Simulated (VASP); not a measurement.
OSZICAR of a VASP run on WS2:

### OSZICAR
```
       N       E                     dE             d eps       ncg     rms          rms(c)
DAV:   1     0.440608386138E+03    0.44061E+03   -0.24970E+04   546   0.121E+03
DAV:   2    -0.168482255052E+02   -0.45746E+03   -0.44749E+03   562   0.336E+02
DAV:   3    -0.490772000436E+02   -0.32229E+02   -0.31950E+02   534   0.874E+01
DAV:   4    -0.501230846057E+02   -0.10459E+01   -0.10427E+01   572   0.167E+01
DAV:   5    -0.501644652954E+02   -0.41381E-01   -0.41364E-01   559   0.310E+00    0.369E+01
DAV:   6    -0.477069675615E+02    0.24575E+01   -0.14960E+01   500   0.222E+01    0.164E+01
DAV:   7    -0.474746700158E+02    0.23230E+00   -0.38137E+00   508   0.925E+00    0.613E+00
DAV:   8    -0.473464445668E+02    0.12823E+00   -0.60066E-01   589   0.462E+00    0.182E+00
DAV:   9    -0.473496474265E+02   -0.32029E-02   -0.91180E-02   533   0.139E+00    0.982E-01
DAV:  10    -0.473461427371E+02    0.35047E-02   -0.30032E-02   566   0.108E+00    0.250E-01
DAV:  11    -0.473458897732E+02    0.25296E-03   -0.36530E-03   581   0.372E-01    0.174E-01
DAV:  12    -0.473457830524E+02    0.10672E-03   -0.43781E-04   573   0.129E-01    0.566E-02
DAV:  13    -0.473457632397E+02    0.19813E-04   -0.11836E-04   541   0.470E-02    0.201E-02
DAV:  14    -0.473457868003E+02   -0.23561E-04   -0.68674E-05   470   0.305E-02    0.124E-02
DAV:  15    -0.473458196685E+02   -0.32868E-04   -0.20391E-05   476   0.154E-02    0.134E-02
DAV:  16    -0.473458767079E+02   -0.57039E-04   -0.14855E-05   462   0.135E-02    0.584E-03
DAV:  17    -0.473458923700E+02   -0.15662E-04   -0.19134E-06   397   0.470E-03    0.425E-03
DAV:  18    -0.473459190164E+02   -0.26646E-04   -0.46592E-06   422   0.557E-03    0.341E-03
DAV:  19    -0.473459330605E+02   -0.14044E-04   -0.42962E-07   352   0.291E-03    0.275E-03
DAV:  20    -0.473459604612E+02   -0.27401E-04   -0.17164E-06   389   0.327E-03    0.110E-03
DAV:  21    -0.473459662938E+02   -0.58326E-05   -0.24585E-07   344   0.140E-03    0.101E-03
DAV:  22    -0.473459693550E+02   -0.30613E-05   -0.20488E-07   351   0.988E-04    0.453E-04
DAV:  23    -0.473459708466E+02   -0.14916E-05   -0.79166E-08   344   0.698E-04    0.265E-04
DAV:  24    -0.473459710585E+02   -0.21181E-06   -0.15538E-08   343   0.322E-04
   1 F= -.47345971E+02 E0= -.47345971E+02  d E =-.396227E-29
```

Q: Which electronic solver shows in the log?

A: It is blocked Davidson (ALGO = Normal, or the opening steps of other solvers). The INCAR had ALGO = Normal.

Q: Can the final energy be trusted as converged?

A: The run converged. It stopped with EDIFF = 1E-6, NELM = 100 (PBE GGA, plane waves, VASP's PBE PAW potentials (set 64)). The cell holds a wide vacuum, so values per volume refer to the whole cell.

The cell is a sheet with vacuum, built from a database entry that may be metastable or hypothetical.
